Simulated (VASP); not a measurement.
# CuH2CO3 (P2_1/m) in VASP: single point with PBE

Aim: the single point of CuH2CO3 with PBE.

Program: VASP 6.6.1. These are calculated values, not measurements. Logs are shortened: lines on timing, memory, paths and dates and some standing lists are left out, and cuts for length are marked.

### Step 1. The structure

Symmetry: P2_1/m, No. 11, monoclinic system. Conventional cell: a = 3.308 Å, b = 6.030 Å, c = 7.357 Å, α = 90.00°, β = 101.81°, γ = 90.00°. Around Cu (site symmetry -1) lie 4 O at 1.98 to 1.99 Å. O (site symmetry m) has 1 H at 0.89 Å as nearest neighbours. O (site symmetry 1) has 1 C at 1.28 Å as nearest neighbours. Around C (site symmetry m) lie 1 H at 1.09 Å. Around H (site symmetry m) lie 1 C at 1.09 Å. H (site symmetry m) is surrounded by 1 O at 0.89 Å.

The cell was built by a generator and needn't be a form met in nature.

### Step 2. Single point, PBE

INCAR

```
SYSTEM = CuH2CO3
PREC = Accurate
ENCUT = 520
EDIFF = 1E-6
ISMEAR = -1
SIGMA = 0.1
LREAL = .False.
LASPH = .True.
NELM = 100
ALGO = Fast
ISIF = 2
LWAVE = .False.
LCHARG = .False.
GGA = PE
NBANDS = 48
```

KPOINTS

```
regular mesh
0
Gamma
  7 4 4
  0 0 0
```

POSCAR

```
CuH2CO3
1.0
    3.3075160000      0.0000000000      0.0000000000
    0.0000000000      6.0300690000      0.0000000000
   -1.5052070000      0.0000000000      7.2018640000
Cu O C H
2 6 2 4
Direct
    0.5000000000      0.5000000000      0.5000000000
    0.5000000000      0.0000000000      0.5000000000
    0.1060000000      0.7500000000      0.4409000000
    0.8940000000      0.2500000000      0.5591000000
    0.4246000000      0.4397000000      0.2293000000
    0.5754000000      0.9397000000      0.7707000000
    0.5754000000      0.5603000000      0.7707000000
    0.4246000000      0.0603000000      0.2293000000
    0.4161000000      0.2500000000      0.1517000000
    0.5839000000      0.7500000000      0.8483000000
    0.3997620000      0.2500000000      0.0027050000
    0.6002380000      0.7500000000      0.9972950000
    0.0480000000      0.7500000000      0.3170000000
    0.9520000000      0.2500000000      0.6830000000
```

Potentials or basis: VASP PAW PBE potentials, release 64 (Cu, O, C, H).

Started as:

```bash
> cat potpaw_PBE.64/Cu/POTCAR potpaw_PBE.64/O/POTCAR potpaw_PBE.64/C/POTCAR potpaw_PBE.64/H/POTCAR > POTCAR
> mpirun -np 1 vasp_std > vasp.out
```

OUTCAR:

```text
SYSTEM = CuH2CO3
   PREC = Accurate
   ENCUT = 520
   EDIFF = 1E-6
   ISMEAR = -1
   LREAL = .False.
   LASPH = .True.
   NELM = 100
   ISIF = 2
   GGA = PE

 ion  position               nearest neighbor table
   1  0.500  0.500  0.500-   3 1.98   4 1.98   5 1.99   7 1.99
   2  0.500  0.000  0.500-   3 1.98   4 1.98   6 1.99   8 1.99
   3  0.106  0.750  0.441-  13 0.89   2 1.98   1 1.98
   4  0.894  0.250  0.559-  14 0.89   2 1.98   1 1.98
   5  0.425  0.440  0.229-   9 1.28   1 1.99
   6  0.575  0.940  0.771-  10 1.28   2 1.99
   7  0.575  0.560  0.771-  10 1.28   1 1.99
   8  0.425  0.060  0.229-   9 1.28   2 1.99
   9  0.416  0.250  0.152-  11 1.09   8 1.28   5 1.28
  10  0.584  0.750  0.848-  12 1.09   7 1.28   6 1.28
  11  0.400  0.250  0.003-   9 1.09
  12  0.600  0.750  0.997-  10 1.09
  13  0.048  0.750  0.317-   3 0.89
  14  0.952  0.250  0.683-   4 0.89

  LATTYP: Found a simple monoclinic cell.
 ALAT       =     3.3075160000
 B/A-ratio  =     1.8231412939
 C/A-ratio  =     2.2244726027
 COS(beta)  =    -0.2045819032

  Lattice vectors:

 A1 = (   3.3075160000,   0.0000000000,   0.0000000000)
 A2 = (   0.0000000000,   6.0300690000,   0.0000000000)
 A3 = (  -1.5052070000,   0.0000000000,   7.2018640000)

Analysis of symmetry for initial positions (statically):
=====================================================================
 Subroutine PRICEL returns:
 Original cell was already a primitive cell.

 Routine SETGRP: Setting up the symmetry group for a
 simple monoclinic supercell.

 Subroutine GETGRP returns: Found  4 space group operations
 (whereof  2 operations were pure point group operations)
 out of a pool of  4 trial point group operations.

The static configuration has the point symmetry S_2 .
 The point group associated with its full space group is C_2h.

Analysis of symmetry for dynamics (positions and initial velocities):
=====================================================================
 Subroutine PRICEL returns:
 Original cell was already a primitive cell.

 Routine SETGRP: Setting up the symmetry group for a
 simple monoclinic supercell.

 Subroutine GETGRP returns: Found  4 space group operations
 (whereof  2 operations were pure point group operations)
 out of a pool of  4 trial point group operations.

The dynamic configuration has the point symmetry S_2 .
 The point group associated with its full space group is C_2h.

 Subroutine INISYM returns: Found  4 space group operations
 (whereof  2 operations are pure point group operations),
 and found     1 'primitive' translations

----------------------------------------------------------------------------------------

                                     Primitive cell

  volume of cell :     143.6379

  direct lattice vectors                    reciprocal lattice vectors
     3.307516000  0.000000000  0.000000000     0.302341697  0.000000000  0.063190146
     0.000000000  6.030069000  0.000000000     0.000000000  0.165835582  0.000000000
    -1.505207000  0.000000000  7.201864000     0.000000000  0.000000000  0.138852941

  length of vectors
     3.307516000  6.030069000  7.357478725     0.308874564  0.165835582  0.138852941

  position of ions in fractional coordinates (direct lattice)
     0.500000000  0.500000000  0.500000000
     0.500000000  0.000000000  0.500000000
     0.106000000  0.750000000  0.440900000
     0.894000000  0.250000000  0.559100000
     0.424600000  0.439700000  0.229300000
     0.575400000  0.939700000  0.770700000
     0.575400000  0.560300000  0.770700000
     0.424600000  0.060300000  0.229300000
     0.416100000  0.250000000  0.151700000
     0.583900000  0.750000000  0.848300000
     0.399762000  0.250000000  0.002705000
     0.600238000  0.750000000  0.997295000
     0.048000000  0.750000000  0.317000000
     0.952000000  0.250000000  0.683000000

  ion indices of the primitive-cell ions
   primitive index   ion index
                 1           1
                 2           2
                 3           3
                 4           4
                 5           5
                 6           6
                 7           7
                 8           8
                 9           9
                10          10
                11          11
                12          12
                13          13
                14          14

----------------------------------------------------------------------------------------

 KPOINTS: regular mesh

Automatic generation of k-mesh.
 Grid dimensions read from file:
 generate k-points for:    7    4    4

 Generating k-lattice:

  Cartesian coordinates                     Fractional coordinates (reciprocal lattice)
     0.043191671  0.000000000  0.009027164     0.142857143  0.000000000  0.000000000
     0.000000000  0.041458895  0.000000000     0.000000000  0.250000000  0.000000000
     0.000000000  0.000000000  0.034713235     0.000000000  0.000000000  0.250000000

  Length of vectors
     0.044124938  0.041458895  0.034713235

  Shift w.r.t. Gamma in fractional coordinates (k-lattice)
     0.000000000  0.000000000  0.000000000

 Subroutine IBZKPT returns following result:
 ===========================================

 Found     45 irreducible k-points:

 Following reciprocal coordinates:
            Coordinates               Weight
  0.000000  0.000000  0.000000      1.000000
  0.142857  0.000000  0.000000      2.000000
  0.285714  0.000000 -0.000000      2.000000
  0.428571  0.000000  0.000000      2.000000
  0.000000  0.250000  0.000000      2.000000
  0.142857  0.250000  0.000000      4.000000
[... 16 lines left out ...]
  0.428571  0.250000  0.250000      4.000000
 -0.428571  0.250000  0.250000      4.000000
 [... further k-points ...]
   k-points           NKPTS =     45   k-points in BZ     NKDIM =     45   number of bands    NBANDS=     48
   number of dos      NEDOS =    301   number of ions     NIONS =     14
   total plane-waves  NPLWV =  75264
   dimension x,y,z NGX =    28 NGY =   48 NGZ =   56
   dimension x,y,z NGXF=    56 NGYF=   96 NGZF=  112
   ions per type =               2   6   2   4
   NGX,Y,Z   is equivalent  to a cutoff of  14.07, 13.23, 12.65 a.u.
   NGXF,Y,Z  is equivalent  to a cutoff of  28.15, 26.47, 25.31 a.u.
 SYSTEM =  CuH2CO3
   PREC   = accura    normal or accurate (medium, high low for compatibility)
   ISTART =      0    job   : 0-new  1-cont  2-samecut
   ICHARG =      2    charge: 1-file 2-atom 10-const
   ISPIN  =      1    spin polarized calculation?
   LNONCOLLINEAR =      F non collinear calculations
   LSORBIT =      F    spin-orbit coupling
   LASPH  =      T    aspherical Exc in radial PAW
   ENCUT  =  520.0 eV  38.22 Ry    6.18 a.u.   6.15 11.21 13.68*2*pi/ulx,y,z
   NELM   =    100;   NELMIN=  2; NELMDL= -5     # of ELM steps
   EDIFF  = 0.1E-05   stopping-criterion for ELM
   LREAL  =      F    real-space projection
   EDIFFG = 0.1E-04   stopping-criterion for IOM
   NSW    =      0    number of steps for IOM
   IBRION =     -1    ionic relax: 0-MD 1-quasi-New 2-CG
   NFREE  =      0    steps in history (QN), initial steepest desc. (CG)
   ISIF   =      2    stress and relaxation
   ISYM   =      2    0-nonsym 1-usesym 2-fastsym
   POTIM  = 0.5000    time-step for ionic-motion
   TEBEG  =    0.0;   TEEND  =   0.0 temperature during run
   PSTRESS=    0.0 pullay stress
   NELECT =      70.0000    total number of electrons
   NUPDOWN=      -1.0000    fix difference up-down
   EMIN   =  10.00;   EMAX   =-10.00  energy-range for DOS
   EFERMI =   0.00;   METHOD = LEGACY
   ISMEAR =    -1;   SIGMA  =   0.10  broadening in eV -4-tet -1-fermi 0-gaus
   EFERMI_NEDOS =   21; number of points for ismear=-14 and -15
   IALGO  =     68    algorithm
   IMIX   =      4    mixing-type and parameters
     AMIX     =   0.40;   BMIX     =  1.00
     AMIX_MAG =   1.60;   BMIX_MAG =  1.00
  volume/ion in A,a.u.               =      10.26        69.24
  Fermi-wavevector in a.u.,A,eV,Ry     =   1.288302  2.434538 22.581901  1.659723
  Thomas-Fermi vector in A             =   2.420264
   LORBIT       =      0    0 simple, 1 ext, 2 COOP (PROOUT), +10 PAW based schemes
   GGA     = PE    functional components
   LHFCALC =     F    Hartree Fock is set to
   AEXX    =    0.0000 exact exchange contribution
   IVDW    =     0    specifies the selected vdW correction
   LEPSILON=     F    determine dielectric tensor
   LRPA    =     F    only Hartree local field effects (RPA)
 non-spin polarized calculation
 RMM-DIIS sequential band-by-band and
  energy-cutoff  :      520.00
  volume of cell :      143.64
 maximum number of plane-waves:      3890
 NGX is ok and might be reduce to    28
   NGX = 13   NGY = 23   NGZ = 27

 number of electron      69.9999991 magnetization

 Free energy of the ion-electron system (eV)
  ---------------------------------------------------
  ext. energy  EPLUGINS =         0.00000000
  ---------------------------------------------------
  free energy    TOTEN  =       -79.63858385 eV

  energy without entropy =      -79.39809559  energy(sigma->0) =      -79.51833972

 E-fermi :   1.3906     XC(G=0):  -9.0915

 val. band max:        1.3872481525   @ k =   0.1429   0.0000   0.5000
 cond. band min:       1.3916432596   @ k =   0.2857   0.5000   0.2500
 fundamental gap:      0.0043951071
 Fermi energy:         1.3906313200

 k-point     1 :       0.0000    0.0000    0.0000
  band No.  band energies     occupation
      1     -21.0875      2.00000
      2     -20.9892      2.00000
      3     -19.0777      2.00000
      4     -18.9370      2.00000
      5     -18.8907      2.00000
      6     -18.8581      2.00000
[... 39 lines left out ...]
     46      10.7498      0.00000
     47      11.6386      0.00000
[... 1148 lines left out ...]
     46      10.5833      0.00000
     47      11.5052      0.00000

 [... further k-points ...]

 [bands above 47 left out]

------------------------ aborting loop because EDIFF is reached ----------------------------------------

  FORCE on cell =-STRESS in cart. coord.  units (eV):
  Direction    XX          YY          ZZ          XY          YZ          ZX
  --------------------------------------------------------------------------------------
  -------------------------------------------------------------------------------------
  Total        1.0087795     -1.3954771     11.5559795      0.0000000      0.0000000      0.4846743
  in kB       11.2522057    -15.5655385    128.8985977      0.0000000      0.0000000      5.4061911
  external PRESSURE =      41.5284216 kB  Pullay stress =       0.0000000 kB

 VOLUME and BASIS-vectors are now :
 -----------------------------------------------------------------------------
  energy-cutoff  :      520.00
  volume of cell :      143.64
      direct lattice vectors                 reciprocal lattice vectors
     3.307516000  0.000000000  0.000000000     0.302341697  0.000000000  0.063190146
     0.000000000  6.030069000  0.000000000     0.000000000  0.165835582  0.000000000
    -1.505207000  0.000000000  7.201864000     0.000000000  0.000000000  0.138852941

 POSITION                                       TOTAL-FORCE (eV/Angst)
 -----------------------------------------------------------------------------------
      0.90115      3.01503      3.60093        -0.000000      0.000000      0.000000
      0.90115      0.00000      3.60093        -0.000000      0.000000      0.000000
     -0.31305      4.52255      3.17530         0.211761      0.000000      5.516410
      2.11536      1.50752      4.02656        -0.211761      0.000000     -5.516410
      1.05923      2.65142      1.65139         0.047072     -0.214790     -0.348664
      0.74308      5.66646      5.55048        -0.047072     -0.214790      0.348664
      0.74308      3.37865      5.55048        -0.047072      0.214790      0.348664
      1.05923      0.36361      1.65139         0.047072      0.214790     -0.348664
      1.14792      1.50752      1.09252        -0.226082      0.000000      1.242180
      0.65439      4.52255      6.10934         0.226082      0.000000     -1.242180
      1.31815      1.50752      0.01948         0.106872      0.000000     -0.614124
      0.48416      4.52255      7.18238        -0.106872      0.000000      0.614124
     -0.31839      4.52255      2.28299        -0.172664      0.000000     -5.627650
      2.12070      1.50752      4.91887         0.172664      0.000000      5.627650
 -----------------------------------------------------------------------------------
    total drift:                               -0.000000      0.000000      0.000000

  FREE ENERGIE OF THE ION-ELECTRON SYSTEM (eV)
  ---------------------------------------------------
  free  energy   TOTEN  =       -79.6385838469 eV

  energy  without entropy=      -79.3980955912  energy(sigma->0) =      -79.51833972
```

It took 4.8 min on 1 thread of Intel Xeon Platinum 8488C (Sapphire Rapids), shared host; peak memory 0.42 GiB.

What came out:

* Free energy: -79.6386 eV
* Pressure: 4.2 GPa
* Largest force: 5.630 eV/Å
* Band gap on the k mesh: none (metal or under the smearing width)

Forces on the atoms (eV/Å):
```
Cu   0.000  0.000  0.000
Cu   0.000  0.000  0.000
O    0.212  0.000  5.516
O   -0.212  0.000 -5.516
O    0.047 -0.215 -0.349
O   -0.047 -0.215  0.349
O   -0.047  0.215  0.349
O    0.047  0.215 -0.349
C   -0.226  0.000  1.242
C    0.226  0.000 -1.242
H    0.107  0.000 -0.614
H   -0.107  0.000  0.614
H   -0.173  0.000 -5.628
H    0.173  0.000  5.628
```

Stress tensor (GPa, compression positive):
```
 1.13  0.00  0.54
 0.00 -1.56  0.00
 0.54  0.00 12.89
```

Levels at points of the mesh, in eV from the Fermi level:
| k point | band 32 | band 33 | band 34 | band 35 | band 36 | band 37 | band 38 | band 39 |
| --- | --- | --- | --- | --- | --- | --- | --- | --- |
| (0.00, 0.00, 0.00) | -1.50 | -1.43 | -1.15 | -0.19 | 0.15 | 3.89 | 4.12 | 4.35 |
| (0.00, 0.50, 0.00) | -1.65 | -1.15 | -1.15 | 0.04 | 0.04 | 4.04 | 4.04 | 4.88 |
| (0.00, 0.00, 0.50) | -1.48 | -1.42 | -1.16 | -0.04 | 0.14 | 3.71 | 3.96 | 4.07 |
| (0.00, 0.50, 0.50) | -1.64 | -1.17 | -1.17 | 0.00 | 0.00 | 4.04 | 4.04 | 4.74 |

Caveat: the run has no spin polarisation; semilocal functionals often make such compounds metallic where correlation or magnetic order opens a gap, which also shifts bond lengths; forces of over 1 eV/Å show positions far from the minimum, so gaps and moduli don't describe the material at rest. With open d or f shells a metallic result of PBE can be an artefact of self-interaction; +U or a hybrid may open a gap.
